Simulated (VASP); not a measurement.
Here is the system:

```xyz
2
Lattice="0.0000 2.1993 2.1993 2.1993 0.0000 2.1993 2.1993 2.1993 0.0000" Properties=species:S:1:pos:R:3 pbc="T T T"
Si     0.0000     0.0000     0.0000
C      1.0996     1.0996     1.0996
```

Calculation: RPBE GGA, VASP's PBE PAW potentials (set 64) (plane waves; VASP). Settings: 520 eV cut-off, 12×12×12 Γ-centred mesh, tetrahedra with Blöchl corrections, potentials Si C.

Task: The job: SiC (zinc blende), 2 atoms, RPBE, static run, 520 eV, 12×12×12 Γ-centred mesh. Roughly how much core time does it take on a busy server core?

Result: About 30 core-seconds (one run on a shared machine, a rough figure). It had 72 irreducible k-points, 8 bands, up to 588 plane waves and 14 electronic steps.

The compound is SiC in the zinc blende structure. It was relaxed first.
